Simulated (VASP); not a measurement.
# ErB4 (P6/mmm) in VASP: a series of runs, part 2 of 2

VASP 6.6.1. Earlier steps stand in the parts before.

### Step 3. Single point, PBE

This run uses another cell than the first one, of 10.67 Å³/atom.

File INCAR:

```
PREC = Accurate ; ENCUT = 600
EDIFF = 1E-6 ; ISMEAR = 0
SIGMA = 0.2 ; LREAL = F
LASPH = T ; NELM = 200
ALGO = Normal ; ISIF = 2
LWAVE = F ; LCHARG = F
GGA = PE ; NBANDS = 25
GGA_COMPAT = F ; LMAXMIX = 6
```

File KPOINTS:

```
Automatic mesh
0
Gamma
  5 5 3
```

File POSCAR:

```
ErB4
1.0
    3.5578385765     -0.0000000028      0.0000000000
   -1.7789192858      3.0811785912      0.0000000000
    0.0000000000      0.0000000000      4.8647571113
Er B
1 4
Direct
    0.0000000000      0.0000000000      0.5000000000
    0.5000000000      0.0000000000      0.0000000000
    0.0000000000      0.5000000000      0.0000000000
    0.5000000000      0.5000000000      0.0000000000
    0.0000000000      0.0000000000      0.0000000000
```

Potentials or basis: VASP PAW PBE potentials, release 64 (Er, B).

Started as:

```
> cat potpaw_PBE.64/Er/POTCAR potpaw_PBE.64/B/POTCAR > POTCAR
> mpirun -np 1 vasp_std > vasp.out
```

OUTCAR:

```text
PREC = Accurate
   ENCUT = 600
   EDIFF = 1E-6
   ISMEAR = 0
   LREAL = F
   LASPH = T
   NELM = 200
   ISIF = 2
   GGA = PE

 ion  position               nearest neighbor table
   1  0.000  0.000  0.500-   5 2.43   5 2.43
   2  0.500  0.000  0.000-   4 1.78   4 1.78   5 1.78   5 1.78   3 1.78   3 1.78
   3  0.000  0.500  0.000-   5 1.78   5 1.78   4 1.78   4 1.78   2 1.78   2 1.78
   4  0.500  0.500  0.000-   2 1.78   2 1.78   3 1.78   3 1.78   5 1.78   5 1.78
   5  0.000  0.000  0.000-   3 1.78   3 1.78   2 1.78   2 1.78   4 1.78   4 1.78   1 2.43   1 2.43

  LATTYP: Found a hexagonal cell.
 ALAT       =     3.5578385765
 C/A-ratio  =     1.3673349723

  Lattice vectors:

 A1 = (   3.5578385765,  -0.0000000028,   0.0000000000)
 A2 = (  -1.7789192858,   3.0811785912,   0.0000000000)
 A3 = (   0.0000000000,   0.0000000000,   4.8647571113)

Analysis of symmetry for initial positions (statically):
=====================================================================
 Subroutine PRICEL returns:
 Original cell was already a primitive cell.

 Routine SETGRP: Setting up the symmetry group for a
 hexagonal supercell.

 Subroutine GETGRP returns: Found 24 space group operations
 (whereof 24 operations were pure point group operations)
 out of a pool of 24 trial point group operations.

The static configuration has the point symmetry D_6h.

Analysis of symmetry for dynamics (positions and initial velocities):
=====================================================================
 Subroutine PRICEL returns:
 Original cell was already a primitive cell.

 Routine SETGRP: Setting up the symmetry group for a
 hexagonal supercell.

 Subroutine GETGRP returns: Found 24 space group operations
 (whereof 24 operations were pure point group operations)
 out of a pool of 24 trial point group operations.

The dynamic configuration has the point symmetry D_6h.

 Subroutine INISYM returns: Found 24 space group operations
 (whereof 24 operations are pure point group operations),
 and found     1 'primitive' translations

----------------------------------------------------------------------------------------

                                     Primitive cell

  volume of cell :      53.3291

  direct lattice vectors                    reciprocal lattice vectors
     3.557838577 -0.000000003  0.000000000     0.281069525  0.162275566  0.000000000
    -1.778919286  3.081178591  0.000000000     0.000000000  0.324551132  0.000000000
     0.000000000  0.000000000  4.864757111     0.000000000  0.000000000  0.205560109

  length of vectors
     3.557838577  3.557838576  4.864757111     0.324551132  0.324551132  0.205560109

  position of ions in fractional coordinates (direct lattice)
     0.000000000  0.000000000  0.500000000
     0.500000000  0.000000000  0.000000000
     1.000000000  0.500000000  0.000000000
     0.500000000  0.500000000  0.000000000
     0.000000000  0.000000000  0.000000000

  ion indices of the primitive-cell ions
   primitive index   ion index
                 1           1
                 2           2
                 3           3
                 4           4
                 5           5

----------------------------------------------------------------------------------------
[... 28 lines left out ...]
  0.200000 -0.000000  0.000000      6.000000
  0.400000  0.000000  0.000000      6.000000
  0.200000  0.200000  0.000000      6.000000
  0.400000  0.200000  0.000000      6.000000
  0.000000  0.000000  0.333333      2.000000
  0.200000 -0.000000  0.333333     12.000000
  0.400000  0.000000  0.333333     12.000000
  0.200000  0.200000  0.333333     12.000000
  0.400000  0.200000  0.333333     12.000000
   k-points           NKPTS =     10   k-points in BZ     NKDIM =     10   number of bands    NBANDS=     25
   number of dos      NEDOS =    301   number of ions     NIONS =      5
   total plane-waves  NPLWV =  31360
   dimension x,y,z NGX =    28 NGY =   28 NGZ =   40
   dimension x,y,z NGXF=    56 NGYF=   56 NGZF=   80
   ions per type =               1   4
   NGX,Y,Z   is equivalent  to a cutoff of  13.08, 13.08, 13.67 a.u.
   NGXF,Y,Z  is equivalent  to a cutoff of  26.17, 26.17, 27.34 a.u.
 SYSTEM =  unknown system
   PREC   = accura    normal or accurate (medium, high low for compatibility)
   ISTART =      0    job   : 0-new  1-cont  2-samecut
   ICHARG =      2    charge: 1-file 2-atom 10-const
   ISPIN  =      1    spin polarized calculation?
   LNONCOLLINEAR =      F non collinear calculations
   LSORBIT =      F    spin-orbit coupling
   LASPH  =      T    aspherical Exc in radial PAW
   ENCUT  =  600.0 eV  44.10 Ry    6.64 a.u.   7.11  7.11  9.72*2*pi/ulx,y,z
   NELM   =    200;   NELMIN=  2; NELMDL= -5     # of ELM steps
   EDIFF  = 0.1E-05   stopping-criterion for ELM
   LREAL  =      F    real-space projection
   EDIFFG = 0.1E-04   stopping-criterion for IOM
   NSW    =      0    number of steps for IOM
   IBRION =     -1    ionic relax: 0-MD 1-quasi-New 2-CG
   NFREE  =      0    steps in history (QN), initial steepest desc. (CG)
   ISIF   =      2    stress and relaxation
   ISYM   =      2    0-nonsym 1-usesym 2-fastsym
   POTIM  = 0.5000    time-step for ionic-motion
   TEBEG  =    0.0;   TEEND  =   0.0 temperature during run
   PSTRESS=    0.0 pullay stress
   NELECT =      34.0000    total number of electrons
   NUPDOWN=      -1.0000    fix difference up-down
   EMIN   =  10.00;   EMAX   =-10.00  energy-range for DOS
   EFERMI =   0.00;   METHOD = LEGACY
   ISMEAR =     0;   SIGMA  =   0.20  broadening in eV -4-tet -1-fermi 0-gaus
   EFERMI_NEDOS =   21; number of points for ismear=-14 and -15
   IALGO  =     38    algorithm
   IMIX   =      4    mixing-type and parameters
     AMIX     =   0.40;   BMIX     =  1.00
     AMIX_MAG =   1.60;   BMIX_MAG =  1.00
  volume/ion in A,a.u.               =      10.67        71.98
  Fermi-wavevector in a.u.,A,eV,Ry     =   1.409007  2.662637 27.011643  1.985300
  Thomas-Fermi vector in A             =   2.531106
   LORBIT       =      0    0 simple, 1 ext, 2 COOP (PROOUT), +10 PAW based schemes
   GGA     = PE    functional components
   LHFCALC =     F    Hartree Fock is set to
   AEXX    =    0.0000 exact exchange contribution
   IVDW    =     0    specifies the selected vdW correction
   LEPSILON=     F    determine dielectric tensor
   LRPA    =     F    only Hartree local field effects (RPA)
 non-spin polarized calculation
 Gauss-broadening in eV      SIGMA  =   0.20
  energy-cutoff  :      600.00
  volume of cell :       53.33
 maximum number of plane-waves:      1789
   NGX = 15   NGY = 15   NGZ = 19

 number of electron      34.0000002 magnetization

 Free energy of the ion-electron system (eV)
  ---------------------------------------------------
  ext. energy  EPLUGINS =         0.00000000
  ---------------------------------------------------
  free energy    TOTEN  =       -28.85666972 eV

  energy without entropy =      -28.50456799  energy(sigma->0) =      -28.68061885

 E-fermi :   5.6661     XC(G=0): -11.4482

 val. band max:        5.6658384039   @ k =   0.2000   0.2000   0.0000
 cond. band min:       5.7018192217   @ k =   0.0000   0.0000   0.0000
 fundamental gap:      0.0359808179
 Fermi energy:         5.6661398352

 k-point     1 :       0.0000    0.0000    0.0000
  band No.  band energies     occupation
      1     -42.3028      2.00000
      2     -16.9295      2.00000
      3     -16.4489      2.00000
      4     -16.4489      2.00000
      5     -10.6276      2.00000
      6      -2.3049      2.00000
[... 269 lines left out ...]
     24      11.2588      0.00000
     25      12.7063      0.00000

------------------------ aborting loop because EDIFF is reached ----------------------------------------

  FORCE on cell =-STRESS in cart. coord.  units (eV):
  Direction    XX          YY          ZZ          XY          YZ          ZX
  --------------------------------------------------------------------------------------
  -------------------------------------------------------------------------------------
  Total       -0.6263954     -0.6263954     -0.1997417     -0.0000000      0.0000000     -0.0000000
  in kB      -18.8189290    -18.8189290     -6.0008818     -0.0000000      0.0000000     -0.0000000
  external PRESSURE =     -14.5462466 kB  Pullay stress =       0.0000000 kB

 VOLUME and BASIS-vectors are now :
 -----------------------------------------------------------------------------
  energy-cutoff  :      600.00
  volume of cell :       53.33
      direct lattice vectors                 reciprocal lattice vectors
     3.557838577 -0.000000003  0.000000000     0.281069525  0.162275566  0.000000000
    -1.778919286  3.081178591  0.000000000     0.000000000  0.324551132  0.000000000
     0.000000000  0.000000000  4.864757111     0.000000000  0.000000000  0.205560109

 POSITION                                       TOTAL-FORCE (eV/Angst)
 -----------------------------------------------------------------------------------
      0.00000      0.00000      2.43238        -0.000000      0.000000      0.000000
      1.77892     -0.00000      0.00000         0.000000      0.000000      0.000000
     -0.88946      1.54059      0.00000        -0.000000      0.000000      0.000000
      0.88946      1.54059      0.00000        -0.000000      0.000000      0.000000
      0.00000      0.00000      0.00000        -0.000000      0.000000      0.000000
 -----------------------------------------------------------------------------------
    total drift:                               -0.000000     -0.000000     -0.000000

  FREE ENERGIE OF THE ION-ELECTRON SYSTEM (eV)
  ---------------------------------------------------
  free  energy   TOTEN  =       -28.8566697164 eV

  energy  without entropy=      -28.5045679877  energy(sigma->0) =      -28.68061885
```

stdout:

```text
POSCAR found type information on POSCAR ErB
 POSCAR found :  2 types and       5 ions
 scaLAPACK will be used
 LDA part: xc-table for (Slater+PW92), standard interpolation
 POSCAR, INCAR and KPOINTS ok, starting setup
 FFT: planning ... GRIDC
 FFT: planning ... GRID_SOFT
 FFT: planning ... GRID
 WAVECAR not read
 entering main loop
```

Run time: 86 s. Hardware: 1 thread of Intel Xeon 8481C, shared host; peak memory 0.19 GiB.

Results:

* Free energy: -28.8567 eV
* Pressure: -1.5 GPa
* Band gap on the k mesh: zero (bands 17 and 18 overlap by 0.14 eV)

Stress tensor (GPa, compression positive):
```
-1.88  0.00  0.00
 0.00 -1.88  0.00
 0.00  0.00 -0.60
```

Caveat: the k points lie up to 0.43 Å⁻¹ apart; spin-orbit coupling is left out, which moves the levels of the heavy elements; semilocal functionals describe open f shells poorly, which spoils levels, moments and volumes. Spin polarisation is off, so any magnetic state and its effect on volume and gap are missing.

The gap in the log of VASP goes by the Fermi energy; the results here count the filled bands.